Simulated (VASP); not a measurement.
Output of a VASP run:

File OSZICAR:
```
       N       E                     dE             d eps       ncg     rms          rms(c)
DAV:   1     0.976304464011E+02    0.97630E+02   -0.98212E+03  1176   0.118E+03
DAV:   2    -0.217747681026E+01   -0.99808E+02   -0.96415E+02  1398   0.248E+02
DAV:   3    -0.639809550692E+01   -0.42206E+01   -0.42129E+01  1252   0.462E+01
DAV:   4    -0.642982151871E+01   -0.31726E-01   -0.31724E-01  1354   0.476E+00
DAV:   5    -0.643025255686E+01   -0.43104E-03   -0.43104E-03  1300   0.539E-01    0.317E+00
DAV:   6    -0.603664431540E+01    0.39361E+00   -0.78245E-01  1300   0.518E+00    0.208E+00
DAV:   7    -0.600829677535E+01    0.28348E-01   -0.15622E-01  1180   0.205E+00    0.127E+00
DAV:   8    -0.600735678961E+01    0.93999E-03   -0.22370E-02  1222   0.117E+00    0.209E-01
DAV:   9    -0.600693469615E+01    0.42209E-03   -0.22267E-03  1346   0.273E-01    0.103E-01
DAV:  10    -0.600714616557E+01   -0.21147E-03   -0.51740E-04  1174   0.136E-01    0.313E-02
DAV:  11    -0.600714162250E+01    0.45431E-05   -0.23554E-05  1348   0.384E-02    0.931E-03
DAV:  12    -0.600714201239E+01   -0.38989E-06   -0.29035E-06  1220   0.135E-02    0.277E-03
DAV:  13    -0.600714222129E+01   -0.20890E-06   -0.47519E-07  1174   0.411E-03    0.174E-03
DAV:  14    -0.600714211485E+01    0.10644E-06   -0.75861E-08   740   0.198E-03    0.215E-04
DAV:  15    -0.600714211812E+01   -0.32710E-08   -0.84352E-09   614   0.641E-04
   1 F= -.60071421E+01 E0= -.60071421E+01  d E =-.194028E-12
```

File OUTCAR:
```
------------------------ aborting loop because EDIFF is reached ----------------------------------------
  FORCE on cell =-STRESS in cart. coord.  units (eV):
  Direction    XX          YY          ZZ          XY          YZ          ZX
  --------------------------------------------------------------------------------------
  Total        0.1810306      0.4812787      0.1810306      0.0000000      0.0000000      0.0000000
  in kB        5.0669850     13.4708305      5.0669850      0.0000000      0.0000000      0.0000000
  external PRESSURE =       7.8682669 kB  Pullay stress =       0.0000000 kB
  volume of cell :       57.24
      direct lattice vectors                 reciprocal lattice vectors
     3.893262768  0.000000000  0.000000000     0.256853970  0.000000000  0.000000000
     0.000000000  3.776464885  0.000000000     0.000000000  0.264797908  0.000000000
     0.000000000  0.000000000  3.893262768     0.000000000  0.000000000  0.256853970
  FREE ENERGIE OF THE ION-ELECTRON SYSTEM (eV)
  ---------------------------------------------------
  free  energy   TOTEN  =        -6.0071421181 eV

  energy  without entropy=       -6.0071421181  energy(sigma->0) =       -6.00714212
```
(Selected blocks of OUTCAR.)

### POSCAR
```
TlCl
1
    3.8932627683     0.0000000000     0.0000000000
    0.0000000000     3.7764648853     0.0000000000
    0.0000000000     0.0000000000     3.8932627683
Tl Cl
1 1
Direct
  0.0000000000   0.0000000000   0.0000000000
  0.5000000000   0.5000000000   0.5000000000
```

**Question.** Reconstruct the remaining input files.

**Answer.** One answer among several that fit: the input of the run itself, PBE GGA, plane waves, VASP's PBE PAW potentials (set 64).

KPOINTS:
```
Automatic mesh
0
Gamma
6 6 6
0 0 0
```

**INCAR**
```
SYSTEM = TlCl
PREC = Accurate
ENCUT = 480
EDIFF = 1E-7
NELM = 100
ALGO = Normal
LREAL = .FALSE.
LASPH = .TRUE.
ISMEAR = 0
SIGMA = 0.05
GGA = PE
LMAXMIX = 4
LWAVE = .FALSE.
LCHARG = .FALSE.
ISIF = 2
```

POTCAR, in this order: Tl_d Cl (PBE.64 set). Program: vasp_std.

The compound is TlCl in the CsCl type structure. This cell was strained or had an atom moved on purpose.
